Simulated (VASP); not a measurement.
Calculation: PW91 GGA, VASP's PBE PAW potentials (set 64) (plane waves; VASP).

Input for VASP

File KPOINTS:
```
k-points along high-symmetry lines
15
Line-mode
Reciprocal
  0.000000   0.000000   0.000000 ! GAMMA
  0.000000   0.500000   0.000000 ! X

  0.000000   0.500000   0.000000 ! X
  0.500000   0.500000   0.000000 ! M

  0.500000   0.500000   0.000000 ! M
  0.000000   0.000000   0.000000 ! GAMMA

  0.000000   0.000000   0.000000 ! GAMMA
  0.500000   0.500000   0.500000 ! R

  0.500000   0.500000   0.500000 ! R
  0.000000   0.500000   0.000000 ! X

  0.500000   0.500000   0.500000 ! R
  0.500000   0.500000   0.000000 ! M
```

**POSCAR**
```
Ag2O
1
    4.8056310829     0.0000000000     0.0000000000
    0.0000000000     4.8056310829     0.0000000000
    0.0000000000     0.0000000000     4.8056310829
Ag O
4 2
Direct
  0.7500000000   0.2500000000   0.7500000000
  0.2500000000   0.7500000000   0.7500000000
  0.7500000000   0.7500000000   0.2500000000
  0.2500000000   0.2500000000   0.2500000000
  0.0000000000   0.0000000000   0.0000000000
  0.5000000000   0.5000000000   0.5000000000
```

**INCAR**
```
EDIFF=1E-7
SYSTEM=Ag2O
LWAVE=.FALSE.
PREC=Accurate
GGA=91   ! PW91
ICHARG=11   ! fixed density
SIGMA=0.05   ! width (eV)
LASPH=.TRUE.
ENCUT=520
ISMEAR=0
LREAL=.FALSE.
LMAXMIX=4
LORBIT=11
LCHARG=.FALSE.
NELM=100   ! most electronic steps
ALGO=Normal
```

POTCAR, in this order: Ag O (PBE.64 set). Program: vasp_std. Read from the step before: CHGCAR.

The run wrote:

OSZICAR:
```
       N       E                     dE             d eps       ncg     rms          rms(c)
DAV:   1     0.369597028617E+03    0.36960E+03   -0.29095E+04  5940   0.163E+03
DAV:   2    -0.231252727451E+01   -0.37191E+03   -0.36161E+03  6591   0.356E+02
DAV:   3    -0.209523587212E+02   -0.18640E+02   -0.18309E+02  6968   0.760E+01
DAV:   4    -0.212075458574E+02   -0.25519E+00   -0.25472E+00  6410   0.951E+00
DAV:   5    -0.212104091930E+02   -0.28633E-02   -0.28623E-02  6860   0.970E-01
DAV:   6    -0.212104740794E+02   -0.64886E-04   -0.64883E-04  6600   0.138E-01
DAV:   7    -0.212104761165E+02   -0.20372E-05   -0.20371E-05  6974   0.226E-02
DAV:   8    -0.212104761906E+02   -0.74119E-07   -0.73804E-07  6134   0.409E-03
   1 F= -.21210476E+02 E0= -.21207269E+02  d E =-.641513E-02
```

### OUTCAR
```
 val. band max:        3.9700285160   @ k =   0.0357   0.0357   0.0000

 cond. band min:       3.9862336494   @ k =   0.0357   0.0357   0.0357



 k-point     1 :       0.0000    0.0000    0.0000
  band No.  band energies     occupation
      1     -14.4210      2.00000
      2     -13.8280      2.00000
      3      -2.4127      2.00000
      4      -2.4127      2.00000
      5      -2.4127      2.00000
      6      -0.3195      2.00000
      7      -0.0427      2.00000
      8      -0.0427      2.00000
      9       0.1535      2.00000
     10       0.1535      2.00000
     11       0.1535      2.00000
     12       0.5903      2.00000
     13       0.5903      2.00000
     14       0.5903      2.00000
     15       0.9688      2.00000
     16       0.9688      2.00000
     17       1.1226      2.00000
     18       1.1226      2.00000
     19       1.1226      2.00000
     20       1.3078      2.00000
     21       1.3078      2.00000
     22       1.3078      2.00000
     23       1.4511      2.00000
     24       1.4511      2.00000
     25       1.4511      2.00000
     26       3.9372      1.81529
     27       3.9683      1.34450
     28       3.9683      1.34450
     29       3.9683      1.34450
     30       6.1899      0.00000
     31       6.1899      0.00000
     32      11.0039      0.00000
     33      11.0039      0.00000

 k-point     2 :       0.0000    0.0357    0.0000
  band No.  band energies     occupation
      1     -14.4192      2.00000
      2     -13.8300      2.00000
      3      -2.4087      2.00000
      4      -2.4087      2.00000
      5      -2.4071      2.00000
      6      -0.3138      2.00000
      7      -0.0495      2.00000
      8      -0.0396      2.00000
      9       0.1340      2.00000
     10       0.1340      2.00000
     11       0.1551      2.00000
     12       0.5772      2.00000
     13       0.5859      2.00000
     14       0.5859      2.00000
     15       0.9698      2.00000
     16       0.9770      2.00000
...
```

The density is held fixed in this step, so its total energy and stress have no physical meaning.

The compound is Ag2O in the cuprite structure. It was relaxed first.
